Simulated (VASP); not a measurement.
OSZICAR of a VASP run on MoSe2 (space group R3m):

### OSZICAR
```
       N       E                     dE             d eps       ncg     rms          rms(c)
DAV:   1     0.140110069593E+03    0.14011E+03   -0.13392E+04  3434   0.116E+03
DAV:   2    -0.178623180336E+02   -0.15797E+03   -0.15617E+03  3863   0.295E+02
DAV:   3    -0.226349115723E+02   -0.47726E+01   -0.47383E+01  3420   0.478E+01
DAV:   4    -0.226815403579E+02   -0.46629E-01   -0.46551E-01  3641   0.458E+00
DAV:   5    -0.226818361316E+02   -0.29577E-03   -0.29574E-03  3421   0.363E-01    0.193E+01
DAV:   6    -0.219954954320E+02    0.68634E+00   -0.86007E+00  3139   0.189E+01    0.538E+00
DAV:   7    -0.217400382445E+02    0.25546E+00   -0.40930E+00  3075   0.115E+01    0.469E+00
DAV:   8    -0.216263333745E+02    0.11370E+00   -0.53471E-01  3096   0.478E+00    0.116E+00
DAV:   9    -0.216254238306E+02    0.90954E-03   -0.30917E-02  3369   0.109E+00    0.494E-01
DAV:  10    -0.216245250721E+02    0.89876E-03   -0.70776E-03  2933   0.643E-01    0.626E-02
DAV:  11    -0.216245472561E+02   -0.22184E-04   -0.28447E-04  3344   0.126E-01    0.327E-02
DAV:  12    -0.216245556894E+02   -0.84333E-05   -0.45453E-05  3488   0.486E-02    0.291E-02
DAV:  13    -0.216245620896E+02   -0.64002E-05   -0.12906E-05  2969   0.227E-02    0.693E-03
DAV:  14    -0.216245622600E+02   -0.17042E-06   -0.14410E-06  3670   0.778E-03    0.132E-03
DAV:  15    -0.216245622768E+02   -0.16804E-07   -0.55855E-08  1797   0.160E-03
   1 F= -.21624562E+02 E0= -.21624562E+02  d E =0.000000E+00
```

**Question.** Which electronic solver shows in the log?

**Answer.** It is blocked Davidson (ALGO = Normal, or the opening steps of other solvers). The INCAR had ALGO = Normal.

**Question.** Can the final energy be trusted as converged?

**Answer.** The run converged. It stopped with EDIFF = 1E-7, NELM = 100 (PBEsol GGA, plane waves, VASP's PBE PAW potentials (set 64)). Without a dispersion term in the relaxation, distances and binding between the weakly bound layers, chains or molecules are unreliable, and so is what depends on them.

The structure comes from a computed database's MoSe2 entry (R3m); how it stands against other phases isn't given here. It was relaxed first, which changed the volume by -8 %.
